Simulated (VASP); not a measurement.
Write the native input for VASP 6.6.1 that does the following.

```yaml
Task: single point
Functional: PBE
Dispersion: D3(BJ)
Potentials_or_basis: VASP PAW PBE potentials, release 64 (Ga_d, Bi_d, H)
Cutoff: 520 eV
k_mesh: 6 × 6 × 1
Occupations: gaussian, width 0.05 eV
Spin: no spin polarisation
Dipole_correction: yes
Further_INCAR_settings: ALGO = Fast; EDIFF = 1e-07; NBANDS = 40
```

The structure of GaBiH2 lies in POSCAR:

```
GaBiH2
1.0
    4.5372803973      0.0000000000      0.0000000000
   -2.2686401987      3.9294000882      0.0000000000
    0.0000000000      0.0000000000     25.8582420317
Ga Bi H
2 2 4
Direct
    0.3333333333      0.6666666667      0.2748435897
    1.1111111111      1.2222222222      0.5370083961
    0.6666666667      0.3333333333      0.2433009407
    0.7777777778      1.5555555556      0.5054657471
    0.3333333333      0.6666666667      0.3356423459
    0.6666666667      0.3333333333      0.1740257514
    1.1111111111      1.2222222222      0.5978071523
    0.7777777778      1.5555555556      0.4361905578
```

The cell was built by a generator and needn't be a form met in nature.

The cell isn't the ideal one: upper layer slid by (4/9, 8/9) of the cell.

The input as run:

INCAR

```
SYSTEM = GaBiH2
ALGO = Fast
DIPOL = 0.5 0.5 0.388
EDIFF = 1E-7
ENCUT = 520
GGA = PE
IDIPOL = 3
ISIF = 2
ISMEAR = 0
IVDW = 12
LASPH = .True.
LCHARG = .False.
LDIPOL = .True.
LREAL = .False.
LWAVE = .False.
NBANDS = 40
NELM = 100
PREC = Accurate
SIGMA = 0.05
```

KPOINTS

```
k-points
0
Gamma
  6 6 1
  0 0 0
```

Potentials or basis: VASP PAW PBE potentials, release 64 (Ga_d, Bi_d, H).

Run with:

```bash
$ cat potpaw_PBE.64/Ga_d/POTCAR potpaw_PBE.64/Bi_d/POTCAR potpaw_PBE.64/H/POTCAR > POTCAR
$ mpirun -np 1 vasp_std > vasp.out
```

Results of the run:

```yaml
Largest_force: 0.066 eV/Å
Band_gap_on_the_k_mesh: 0.08 eV, direct
Dispersion_energy_per_atom: -0.097 eV
```

Caveat: spin-orbit coupling is left out, which as a rule narrows the gap of such compounds by several tenths of an eV.

It took 8.3 min on 1 thread of Intel(R) Xeon(R) Platinum 8259CL CPU @ 2.50GHz (Skylake/Cascade Lake), with other jobs on the host, peak memory 0.68 GiB.
